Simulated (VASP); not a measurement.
# K2Sr in VASP: notebook, part 2 of 2

VASP 6.6.1. Earlier steps stand in the parts before.

## Step 3: Single point, PBE

INCAR reads:

```
ALGO = Fast
EDIFF = 1E-6
ENCUT = 520
GGA = PE
ISIF = 2
ISMEAR = -1
LASPH = T
LCHARG = F
LREAL = F
LWAVE = F
NBANDS = 37
NELM = 60
PREC = Accurate
SIGMA = 0.05
```

KPOINTS reads:

```
k-points
0
Gamma
  2 3 2
```

POSCAR reads:

```
K2Sr
1.0
    7.0730880000     -0.9784810000     -1.9892180000
    0.9475510000      6.2775490000     -2.2200130000
    0.3986110000     -0.4322420000      7.6106510000
K Sr
4 2
Direct
    0.9026330737      0.5764463529      0.0155628415
    0.8545254740      0.3916839366      0.4369940082
    0.1284054637      0.9247488951      0.5710231659
    0.6687828718      0.9710995871      0.7559513154
    0.3949222192      0.4283581456      0.6230013752
    0.4287093058      0.6310230359      0.1704163824
```

Potentials or basis: VASP PAW PBE potentials, release 64 (K_sv, Sr_sv).

The run is started by

```
> cat potpaw_PBE.64/K_sv/POTCAR potpaw_PBE.64/Sr_sv/POTCAR > POTCAR
> mpirun -np 1 vasp_std > vasp.out
```

OUTCAR:

```text
EDIFF = 1E-6
   ENCUT = 520
   GGA = PE
   ISIF = 2
   ISMEAR = -1
   LASPH = T
   LREAL = F
   NELM = 60
   PREC = Accurate

 ion  position               nearest neighbor table
   1  0.903  0.576  0.016-   6 3.84   6 3.88   5 4.23
   2  0.855  0.392  0.437-   5 3.91   6 3.93   5 3.96
   3  0.128  0.925  0.571-   5 3.81   5 3.94   6 3.96
   4  0.669  0.971  0.756-   5 3.85   5 4.04   6 4.26
   5  0.395  0.428  0.623-   3 3.81   6 3.84   4 3.85   2 3.91   3 3.94   2 3.96   4 4.04   6 4.22
                             1 4.23
   6  0.429  0.631  0.170-   5 3.84   1 3.84   1 3.88   2 3.93   3 3.96   5 4.22   4 4.26

  LATTYP: Found a triclinic cell.
 ALAT       =    11.7048923569
 B/A-ratio  =     2.1329432693
 C/A-ratio  =     0.6889990913
 COS(alpha) =     0.0043390807
 COS(beta)  =     0.4868578748
 COS(gamma) =     0.8632411692

  Lattice vectors:

 A1 = (  -6.6744770000,   0.5462390000,   9.5998690000)
 A2 = ( -15.6426670000, -11.0303780000,  16.0291130000)
 A3 = (   1.3461620000,   5.8453070000,   5.3906380000)

Analysis of symmetry for initial positions (statically):
=====================================================================
 Subroutine PRICEL returns:
 Original cell was already a primitive cell.

 Routine SETGRP: Setting up the symmetry group for a
 triclinic supercell.

 Subroutine GETGRP returns: Found  1 space group operations
 (whereof  1 operations were pure point group operations)
 out of a pool of  2 trial point group operations.

The static configuration has the point symmetry C_1 .

Analysis of symmetry for dynamics (positions and initial velocities):
=====================================================================
 Subroutine PRICEL returns:
 Original cell was already a primitive cell.

 Routine SETGRP: Setting up the symmetry group for a
 triclinic supercell.

 Subroutine GETGRP returns: Found  1 space group operations
 (whereof  1 operations were pure point group operations)
 out of a pool of  2 trial point group operations.

The dynamic configuration has the point symmetry C_1 .

 Subroutine INISYM returns: Found  1 space group operations
 (whereof  1 operations are pure point group operations),
 and found     1 'primitive' translations

----------------------------------------------------------------------------------------

                                     Primitive cell

  volume of cell :     344.8528

  direct lattice vectors                    reciprocal lattice vectors
     7.073088000 -0.978481000 -1.989218000     0.135758356 -0.023477847 -0.008443809
     0.947551000  6.277549000 -2.220013000     0.024087670  0.158397221  0.007734466
     0.398611000 -0.432242000  7.610651000     0.042509886  0.040067707  0.131443951

  length of vectors
     7.412353687  6.725617597  7.633330369     0.138032019  0.160404855  0.143840272

  position of ions in fractional coordinates (direct lattice)
     0.902633074  0.576446353  0.015562841
     0.854525474  0.391683937  0.436994008
     0.128405464  0.924748895  0.571023166
     0.668782872  0.971099587  0.755951315
     0.394922219  0.428358146  0.623001375
     0.428709306  0.631023036  0.170416382

  ion indices of the primitive-cell ions
[... 35 lines left out ...]
            Coordinates               Weight
  0.000000  0.000000  0.000000      1.000000
  0.500000  0.000000  0.000000      1.000000
 -0.000000  0.333333  0.000000      2.000000
  0.500000  0.333333  0.000000      2.000000
 -0.000000  0.000000  0.500000      1.000000
  0.500000  0.000000  0.500000      1.000000
 -0.000000  0.333333  0.500000      2.000000
  0.500000  0.333333  0.500000      2.000000
   k-points           NKPTS =      8   k-points in BZ     NKDIM =      8   number of bands    NBANDS=     37
   number of dos      NEDOS =    301   number of ions     NIONS =      6
   total plane-waves  NPLWV = 168000
   dimension x,y,z NGX =    56 NGY =   50 NGZ =   60
   dimension x,y,z NGXF=   112 NGYF=  100 NGZF=  120
   ions per type =               4   2
   NGX,Y,Z   is equivalent  to a cutoff of  12.56, 12.36, 13.07 a.u.
   NGXF,Y,Z  is equivalent  to a cutoff of  25.12, 24.72, 26.13 a.u.
 SYSTEM =  unknown system
   PREC   = accura    normal or accurate (medium, high low for compatibility)
   ISTART =      0    job   : 0-new  1-cont  2-samecut
   ICHARG =      2    charge: 1-file 2-atom 10-const
   ISPIN  =      1    spin polarized calculation?
   LNONCOLLINEAR =      F non collinear calculations
   LSORBIT =      F    spin-orbit coupling
   LASPH  =      T    aspherical Exc in radial PAW
   ENCUT  =  520.0 eV  38.22 Ry    6.18 a.u.  13.78 12.51 14.19*2*pi/ulx,y,z
   NELM   =     60;   NELMIN=  2; NELMDL= -5     # of ELM steps
   EDIFF  = 0.1E-05   stopping-criterion for ELM
   LREAL  =      F    real-space projection
   EDIFFG = 0.1E-04   stopping-criterion for IOM
   NSW    =      0    number of steps for IOM
   IBRION =     -1    ionic relax: 0-MD 1-quasi-New 2-CG
   NFREE  =      0    steps in history (QN), initial steepest desc. (CG)
   ISIF   =      2    stress and relaxation
   ISYM   =      2    0-nonsym 1-usesym 2-fastsym
   POTIM  = 0.5000    time-step for ionic-motion
   TEBEG  =    0.0;   TEEND  =   0.0 temperature during run
   PSTRESS=    0.0 pullay stress
   NELECT =      56.0000    total number of electrons
   NUPDOWN=      -1.0000    fix difference up-down
   EMIN   =  10.00;   EMAX   =-10.00  energy-range for DOS
   EFERMI =   0.00;   METHOD = LEGACY
   ISMEAR =    -1;   SIGMA  =   0.05  broadening in eV -4-tet -1-fermi 0-gaus
   EFERMI_NEDOS =   21; number of points for ismear=-14 and -15
   IALGO  =     68    algorithm
   IMIX   =      4    mixing-type and parameters
     AMIX     =   0.40;   BMIX     =  1.00
     AMIX_MAG =   1.60;   BMIX_MAG =  1.00
  volume/ion in A,a.u.               =      57.48       387.86
  Fermi-wavevector in a.u.,A,eV,Ry     =   0.893154  1.687816 10.853690  0.797724
  Thomas-Fermi vector in A             =   2.015195
   LORBIT       =      0    0 simple, 1 ext, 2 COOP (PROOUT), +10 PAW based schemes
   GGA     = PE    functional components
   LHFCALC =     F    Hartree Fock is set to
   AEXX    =    0.0000 exact exchange contribution
   IVDW    =     0    specifies the selected vdW correction
   LEPSILON=     F    determine dielectric tensor
   LRPA    =     F    only Hartree local field effects (RPA)
 non-spin polarized calculation
 RMM-DIIS sequential band-by-band and
  energy-cutoff  :      520.00
  volume of cell :      344.85
 maximum number of plane-waves:      9305
 NGX is ok and might be reduce to    56
   NGX = 27   NGY = 25   NGZ = 29

 number of electron      56.0000001 magnetization

 Free energy of the ion-electron system (eV)
  ---------------------------------------------------
  ext. energy  EPLUGINS =         0.00000000
  ---------------------------------------------------
  free energy    TOTEN  =        -5.21758520 eV

  energy without entropy =       -5.14975261  energy(sigma->0) =       -5.18366891

 E-fermi :   0.8073     XC(G=0):  -6.5485

 val. band max:        0.7829044655   @ k =  -0.0000   0.3333   0.5000
 cond. band min:       0.8445616927   @ k =   0.5000   0.3333   0.5000
 fundamental gap:      0.0616572272
 Fermi energy:         0.8072688208

 k-point     1 :       0.0000    0.0000    0.0000
  band No.  band energies     occupation
      1     -36.3719      2.00000
      2     -36.2863      2.00000
      3     -31.1608      2.00000
      4     -31.1016      2.00000
      5     -31.0550      2.00000
      6     -31.0337      2.00000
[... 309 lines left out ...]
     36       2.6316      0.00000
     37       2.6987      0.00000

------------------------ aborting loop because EDIFF is reached ----------------------------------------

  FORCE on cell =-STRESS in cart. coord.  units (eV):
  Direction    XX          YY          ZZ          XY          YZ          ZX
  --------------------------------------------------------------------------------------
  -------------------------------------------------------------------------------------
  Total        5.8550377      3.9022206      3.9442335     -0.9326215     -0.7056451     -0.1240623
  in kB       27.2023548     18.1296165     18.3248074     -4.3329357     -3.2784091     -0.5763902
  external PRESSURE =      21.2189262 kB  Pullay stress =       0.0000000 kB

 VOLUME and BASIS-vectors are now :
 -----------------------------------------------------------------------------
  energy-cutoff  :      520.00
  volume of cell :      344.85
      direct lattice vectors                 reciprocal lattice vectors
     7.073088000 -0.978481000 -1.989218000     0.135758356 -0.023477847 -0.008443809
     0.947551000  6.277549000 -2.220013000     0.024087670  0.158397221  0.007734466
     0.398611000 -0.432242000  7.610651000     0.042509886  0.040067707  0.131443951

 POSITION                                       TOTAL-FORCE (eV/Angst)
 -----------------------------------------------------------------------------------
      6.93682      2.72873     -2.95681         0.154485     -0.040489     -0.150156
      6.58947      1.43379      0.75643        -0.060267     -0.414739     -0.176819
      2.01209      5.43269      2.03748        -0.159769      0.284427      0.317293
      5.95186      5.11498      2.26707         0.170726      0.116651      0.324005
      3.44755      2.03333      3.00490        -0.129496     -0.223342     -0.344360
      3.69815      3.46813     -0.95670         0.024321      0.277492      0.030037
 -----------------------------------------------------------------------------------
    total drift:                               -0.000161     -0.000084     -0.000048

  FREE ENERGIE OF THE ION-ELECTRON SYSTEM (eV)
  ---------------------------------------------------
  free  energy   TOTEN  =        -5.2175852004 eV

  energy  without entropy=       -5.1497526140  energy(sigma->0) =       -5.18366891
```

OSZICAR:

```text
N       E                     dE             d eps       ncg     rms          rms(c)
DAV:   1     0.432475348446E+03    0.43248E+03   -0.25018E+04   592   0.127E+03
DAV:   2     0.326961066634E+02   -0.39978E+03   -0.39384E+03   680   0.357E+02
DAV:   3    -0.229295361327E+01   -0.34989E+02   -0.34440E+02   880   0.794E+01
[... 20 lines left out ...]
RMM:  24    -0.521758077130E+01   -0.18617E-05   -0.19882E-05   527   0.600E-03    0.743E-03
RMM:  25    -0.521758230909E+01   -0.15378E-05   -0.15903E-05   530   0.525E-03    0.743E-03
RMM:  26    -0.521758347374E+01   -0.11647E-05   -0.12422E-05   461   0.457E-03    0.782E-03
RMM:  27    -0.521758442822E+01   -0.95448E-06   -0.10253E-05   408   0.415E-03    0.817E-03
RMM:  28    -0.521758520042E+01   -0.77220E-06   -0.81677E-06   394   0.382E-03
   1 F= -.52175852E+01 E0= -.51836689E+01  d E =-.678326E-01
```

Wall time 3.7 min (1 thread of Intel Xeon Platinum 8488C (Sapphire Rapids), shared host); peak memory 0.44 GiB.

Results:

| Item | Value |
| --- | --- |
| Free energy | -5.2176 eV |
| Pressure | 2.1 GPa |
| Largest force | 0.455 eV/Å |
| Band gap on the k mesh | none (metal or under the smearing width) |

Forces in eV/Å, atoms in the order of the input:
```
K    0.154 -0.040 -0.150
K   -0.060 -0.415 -0.177
K   -0.160  0.284  0.317
K    0.171  0.117  0.324
Sr  -0.129 -0.223 -0.344
Sr   0.024  0.277  0.030
```

Levels at points of the mesh, in eV from the Fermi level:
```tsv
k point	band 26	band 27	band 28	band 29	band 30	band 31
(0.00, 0.00, 0.00)	-0.24	-0.07	0.18	0.20	0.42	0.47
(0.50, 0.00, 0.00)	-1.73	-0.12	0.33	0.39	0.55	0.68
(0.00, 0.00, 0.50)	-1.90	-0.09	0.07	0.18	0.47	0.57
(0.50, 0.00, 0.50)	-1.53	-0.99	-0.75	0.21	0.52	0.74
```

Caveat: the k mesh is coarse (spacing up to 0.45 Å⁻¹), so the values aren't converged.

## Step 4: Single point, PBE

INCAR reads:

```
SYSTEM = K2Sr
PREC = Accurate ; ENCUT = 520
EDIFF = 1E-6 ; ISMEAR = -1
SIGMA = 0.05 ; LREAL = .False.
LASPH = .True. ; NELM = 100
ALGO = Fast ; ISIF = 2
LWAVE = .False. ; LCHARG = .True.
GGA = PE ; LELF = .True.
LVHAR = .True. ; NBANDS = 37
```

KPOINTS reads:

```
regular mesh
0
Gamma
  2 3 2
  0 0 0
```

POSCAR reads:

```
K2Sr
1.0
    7.0730880000     -0.9784810000     -1.9892180000
    0.9475510000      6.2775490000     -2.2200130000
    0.3986110000     -0.4322420000      7.6106510000
K Sr
4 2
Direct
    0.9031850634      0.5800242658      0.0179397789
    0.8545990875      0.3863883478      0.4345107985
    0.1285899921      0.9237650696      0.5747813151
    0.6698409986      0.9735373985      0.7559007044
    0.3949631038      0.4293213571      0.6235209983
    0.4278348204      0.6301776674      0.1682898532
```

The run is started by

```
> cat potpaw_PBE.64/K_sv/POTCAR potpaw_PBE.64/Sr_sv/POTCAR > POTCAR
> mpirun -np 1 vasp_std > vasp.out
```

Wall time 3.5 min (1 thread of Intel Xeon Platinum 8488C (Sapphire Rapids), shared host); peak memory 0.44 GiB.

Results (log left out):

| Quantity | Value |
| --- | --- |
| Free energy | -5.2348 eV |
| Pressure | 2.1 GPa |
| Largest force | 0.453 eV/Å |
| Band gap on the k mesh | none (metal or under the smearing width) |

Forces on the atoms (eV/Å):
```
K    0.139 -0.035 -0.159
K   -0.067 -0.396 -0.173
K   -0.142  0.291  0.308
K    0.159  0.091  0.317
Sr  -0.128 -0.235 -0.366
Sr   0.038  0.284  0.073
```

Stress tensor (GPa, compression positive):
```
 2.70 -0.46 -0.05
-0.46  1.79 -0.34
-0.05 -0.34  1.81
```

Levels at points of the mesh, in eV from the Fermi level:
```
           k point  band 26  band 27  band 28  band 29  band 30  band 31
(0.00, 0.00, 0.00)    -0.24    -0.07     0.18     0.20     0.42     0.47
(0.50, 0.00, 0.00)    -1.74    -0.12     0.33     0.39     0.55     0.67
(0.00, 0.00, 0.50)    -1.90    -0.09     0.07     0.18     0.48     0.57
(0.50, 0.00, 0.50)    -1.53    -0.99    -0.75     0.21     0.52     0.74
```

Caveat: the k mesh is coarse (spacing up to 0.45 Å⁻¹), so the values aren't converged.

## Step 5: Molecular dynamics, PBE

INCAR reads:

```
ALGO = Normal ; ANDERSEN_PROB = 0.0
EDIFF = 1E-5 ; ENCUT = 520
GGA = PE ; IBRION = 0
ISIF = 2 ; ISMEAR = -1
ISYM = 0 ; LASPH = True
LCHARG = False ; LREAL = False
LWAVE = False ; MDALGO = 1
NBANDS = 37 ; NELM = 80
NELMIN = 4 ; NSW = 20
POTIM = 0.5 ; PREC = Accurate
RANDOM_SEED = 239801 0 0 ; SIGMA = 0.05
TEBEG = 1200.0 ; TEEND = 1200.0
```

KPOINTS reads:

```
k-points
0
Gamma
  2 3 2
```

POSCAR reads:

```
K2Sr
1.0
    7.0730880000     -0.9784810000     -1.9892180000
    0.9475510000      6.2775490000     -2.2200130000
    0.3986110000     -0.4322420000      7.6106510000
K Sr
4 2
Direct
    0.9015530000      0.5680630000      0.0098960000
    0.8543850000      0.4034390000      0.4424180000
    0.1276990000      0.9274150000      0.5626540000
    0.6664690000      0.9656450000      0.7565490000
    0.3947900000      0.4259560000      0.6215650000
    0.4307340000      0.6331650000      0.1754290000
```

The run is started by

```
> cat potpaw_PBE.64/K_sv/POTCAR potpaw_PBE.64/Sr_sv/POTCAR > POTCAR
> mpirun -np 1 vasp_std > vasp.out
```

It took 11 min on 1 thread of Intel Xeon Platinum 8488C (Sapphire Rapids), shared host; peak memory 0.59 GiB.

Step by step:
| step | potential energy change (eV) | largest force (eV/Å) | pressure (GPa) | volume (Å³) | temperature (K) |
| --- | --- | --- | --- | --- | --- |
| 1 | 0.0000 | 0.4938 | 2.17 | 344.85 | 1201 |
| 2 | -0.0012 | 0.4966 | 2.17 | 344.85 | 1203 |
| 3 | -0.0024 | 0.4996 | 2.17 | 344.85 | 1205 |
| 4 | -0.0035 | 0.5025 | 2.17 | 344.85 | 1206 |
| 5 | -0.0045 | 0.5056 | 2.17 | 344.85 | 1208 |
| 6 | -0.0055 | 0.5083 | 2.17 | 344.85 | 1210 |
| 7 | -0.0065 | 0.5111 | 2.17 | 344.85 | 1211 |
| 8 | -0.0074 | 0.5141 | 2.16 | 344.85 | 1212 |
| 9 | -0.0082 | 0.5170 | 2.16 | 344.85 | 1214 |
| 10 | -0.0090 | 0.5197 | 2.16 | 344.85 | 1215 |
| 11 | -0.0097 | 0.5227 | 2.16 | 344.85 | 1216 |
| 12 | -0.0104 | 0.5256 | 2.16 | 344.85 | 1217 |
| 13 | -0.0110 | 0.5283 | 2.16 | 344.85 | 1218 |
| 14 | -0.0116 | 0.5311 | 2.16 | 344.85 | 1219 |
| 15 | -0.0121 | 0.5338 | 2.16 | 344.85 | 1220 |
| 16 | -0.0125 | 0.5366 | 2.15 | 344.85 | 1220 |
| 17 | -0.0130 | 0.5392 | 2.15 | 344.85 | 1221 |
| 18 | -0.0133 | 0.5419 | 2.15 | 344.85 | 1222 |
| 19 | -0.0136 | 0.5444 | 2.15 | 344.85 | 1222 |
| 20 | -0.0139 | 0.5470 | 2.15 | 344.85 | 1222 |

Caveat: the k mesh is coarse (spacing up to 0.45 Å⁻¹), so the values aren't converged.
